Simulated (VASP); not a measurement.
VASP runs on HfSb (a trial cell in the CsCl structure, space group Pm-3m) share one base input (PBE GGA, plane waves, VASP's PBE PAW potentials (set 64)) and change the settings named in each case.

POSCAR:
```
HfSb
1
    3.5715120000     0.0000000000     0.0000000000
    0.0000000000     3.5715120000     0.0000000000
    0.0000000000     0.0000000000     3.5715120000
Hf Sb
1 1
Direct
  0.0000000000   0.0000000000   0.0000000000
  0.5000000000   0.5000000000   0.5000000000
```

### KPOINTS
```
Automatic mesh
0
gamma
 9 9 9
0 0 0
```

INCAR:
```
SYSTEM = HfSb
PREC = Accurate
ENCUT = 400
EDIFF = 1E-6
NELM = 100
ALGO = Normal
LREAL = .FALSE.
LASPH = .TRUE.
ISMEAR = 1
SIGMA = 0.1
GGA = PE
LMAXMIX = 6
LWAVE = .FALSE.
LCHARG = .FALSE.
ISIF = 2
```

POTCAR, in this order: Hf_pv Sb (PBE.64 set). Program: vasp_std.

```
change                                          E(σ→0) (eV/atom)  pressure (GPa)    −TS (eV)
----------------------------------------------  ----------------  --------------  ----------
base run                                                 -7.3202           -2.44     -0.0027
ENCUT = 520, POTCAR Hf_pv Sb_GW (PBE.64 set)             -7.3270           -2.50     -0.0025
ENCUT = 520, POTCAR Hf_pv Sb_d_GW (PBE.64 set)           -7.3308      (withheld)  (withheld)
ENCUT = 520, POTCAR Hf_sv Sb (PBE.64 set)                -8.7320           -2.38     -0.0029
ENCUT = 520, POTCAR Hf Sb (PBE.64 set)                   -7.3374           -3.08     -0.0029
ENCUT = 520                                              -7.3207           -2.42     -0.0027
ENCUT = 800                                              -7.3210           -2.41     -0.0027
```

**Question.** Fill in the missing entries.

**Answer.** 
- ENCUT = 520, POTCAR Hf_pv Sb_d_GW (PBE.64 set), pressure (GPa): -2.45
- ENCUT = 520, POTCAR Hf_pv Sb_d_GW (PBE.64 set), −TS (eV): -0.0026

Energies of different potentials or functionals have different zeros. Unless said otherwise, spin-orbit coupling is left out, though it shifts the bands of the heavy elements here.

Left out are runs that ran out of time, are held back, or changed the cell or the kind of run, fixed moments of cells without a moment, rows past the twelfth, gaps on odd meshes, pressures of charged cells and columns that move by less than the noise.

The structure was generated: HfSb was put into the CsCl type (Pm-3m), which need not be its known phase. The cell was not relaxed at this level. The electron count is odd and the run is not spin-polarised, which forces a metal.
